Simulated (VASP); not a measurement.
Output of a VASP run:

**OSZICAR**
```
       N       E                     dE             d eps       ncg     rms          rms(c)
DAV:   1     0.201975530972E+03    0.20198E+03   -0.11849E+04  2688   0.153E+03
DAV:   2    -0.122397601735E+01   -0.20320E+03   -0.20139E+03  2896   0.397E+02
DAV:   3    -0.194443079014E+02   -0.18220E+02   -0.17850E+02  4072   0.103E+02
DAV:   4    -0.199425397119E+02   -0.49823E+00   -0.49790E+00  3184   0.177E+01
DAV:   5    -0.199567095493E+02   -0.14170E-01   -0.14169E-01  4280   0.259E+00    0.159E+01
DAV:   6    -0.190163142974E+02    0.94040E+00   -0.19377E+01  3472   0.388E+01    0.717E+00
DAV:   7    -0.184998925387E+02    0.51642E+00   -0.96602E+00  3576   0.227E+01    0.552E+00
DAV:   8    -0.183750054750E+02    0.12489E+00   -0.11736E+00  3416   0.967E+00    0.108E+00
DAV:   9    -0.183757690409E+02   -0.76357E-03   -0.43993E-02  3480   0.225E+00    0.318E-01
DAV:  10    -0.183761660901E+02   -0.39705E-03   -0.33817E-03  3392   0.510E-01    0.106E-01
DAV:  11    -0.183761885137E+02   -0.22424E-04   -0.39718E-04  3152   0.189E-01    0.643E-02
DAV:  12    -0.183761844250E+02    0.40887E-05   -0.17488E-04  3512   0.121E-01    0.143E-02
DAV:  13    -0.183761866281E+02   -0.22031E-05   -0.60902E-06  2888   0.291E-02    0.398E-03
DAV:  14    -0.183761864890E+02    0.13908E-06   -0.48916E-07  1784   0.645E-03
   1 F= -.97770210E+01 E0= -.97772174E+01  d E =-.977702E+01
```

OUTCAR:
```
------------------------ aborting loop because EDIFF is reached ----------------------------------------
  FORCE on cell =-STRESS in cart. coord.  units (eV):
  Direction    XX          YY          ZZ          XY          YZ          ZX
  --------------------------------------------------------------------------------------
  Total        8.6274650      8.6274672      8.5699172      0.0000000     -0.0000000      0.0000000
  in kB      300.9872878    300.9873644    298.9796133      0.0000000     -0.0000000      0.0000000
  external PRESSURE =       0.3180885 kB  Pullay stress =     300.0000000 kB
  volume of cell :       45.92
      direct lattice vectors                 reciprocal lattice vectors
     1.577487195 -2.732288318  0.000000000     0.316959784 -0.182996793  0.000000000
     1.577487195  2.732288318  0.000000000     0.316959784  0.182996793  0.000000000
     0.000000000  0.000000000  5.327497703     0.000000000  0.000000000  0.187705384
  FREE ENERGIE OF THE ION-ELECTRON SYSTEM (eV)
  ---------------------------------------------------
  free  energy   TOTEN  =       -18.3761864890 eV

  energy  without entropy=      -18.3767755841  energy(sigma->0) =      -18.37638285
  enthalpy is  TOTEN    =        -9.7770209946 eV   P V=        8.5991654945

 reached required accuracy - stopping structural energy minimisation
```
(Selected blocks of OUTCAR.)

File POSCAR:
```
TiSe2
1
    1.5774871954    -2.7322883182    -0.0000000000
    1.5774871954     2.7322883182     0.0000000000
    0.0000000000     0.0000000000     5.3274977035
Ti Se
1 2
Direct
  1.0000000000   1.0000000000   0.0000000000
  0.3333330000   0.6666670000   0.2973232415
  0.6666670000   0.3333330000   0.7026767585
```

Reconstruct the remaining input files.

One answer among several that fit: the input of the run itself, PBEsol GGA, plane waves, VASP's PBE PAW potentials (set 64).

### KPOINTS
```
Automatic mesh
0
Gamma
11 11 6
0 0 0
```

### INCAR
```
SYSTEM = TiSe2
PREC = Accurate
ENCUT = 500
EDIFF = 1E-6
NELM = 100
ALGO = Normal
LREAL = .FALSE.
LASPH = .TRUE.
ISMEAR = 1
SIGMA = 0.1
GGA = PS
LMAXMIX = 4
LWAVE = .FALSE.
LCHARG = .FALSE.
IBRION = 2
ISIF = 3
NSW = 40
EDIFFG = -0.02
PSTRESS = 300
```

POTCAR, in this order: Ti_sv Se (PBE.64 set). Program: vasp_std.

Without a dispersion term in the relaxation, distances and binding between the weakly bound layers, chains or molecules are unreliable, and so is what depends on them.

The compound is TiSe2 in the 1T layered structure. It was relaxed first under an external pressure of 30 GPa.
